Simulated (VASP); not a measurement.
VASP runs on PbSe (rock salt) share one base input (PBE GGA, plane waves, VASP's PBE PAW potentials (set 64)) and change the settings named in each case.

**INCAR**
```
ALGO = Normal
EDIFF = 1E-6
ENCUT = 400
GGA = PE
ISIF = 2
ISMEAR = 0
LASPH = .True.
LCHARG = .False.
LMAXMIX = 4
LREAL = .False.
LWAVE = .False.
NELM = 100
PREC = Accurate
SIGMA = 0.05
SYSTEM = PbSe
```

POSCAR:
```
PbSe
1
    0.0000000000     3.0600000000     3.0600000000
    3.0600000000     0.0000000000     3.0600000000
    3.0600000000     3.0600000000     0.0000000000
Pb Se
1 1
Direct
  0.0000000000   0.0000000000   0.0000000000
  0.5000000000   0.5000000000   0.5000000000
```

File KPOINTS:
```
kpoints
0
gamma
 7 7 7
```

POTCAR, in this order: Pb_d Se (PBE.64 set). Program: vasp_std.

```json
[
 {"change": "base run", "pressure (GPa)": "2.37", "electronic steps": "12"},
 {"change": "EDIFF = 1E-2", "pressure (GPa)": "1.67", "electronic steps": "8"},
 {"change": "EDIFF = 1E-3", "pressure (GPa)": "2.59", "electronic steps": "9"},
 {"change": "EDIFF = 1E-4", "pressure (GPa)": "2.55", "electronic steps": "10"},
 {"change": "EDIFF = 1E-5", "pressure (GPa)": "2.39", "electronic steps": "11"},
 {"change": "EDIFF = 1E-8", "pressure (GPa)": "2.38", "electronic steps": "16"}
]
```

The pressures at loose EDIFF are off because the electronic loop stops before self-consistency. They miss the converged value of about 2.38 GPa on either side.

Unless said otherwise, spin-orbit coupling is left out, though it shifts the bands of the heavy elements here.

Left out are runs that ran out of time, are held back, or changed the cell or the kind of run, fixed moments of cells without a moment, rows past the twelfth, gaps on odd meshes, pressures of charged cells and columns that move by less than the noise.

The compound is PbSe in the rock salt structure. The cell was not relaxed at this level.
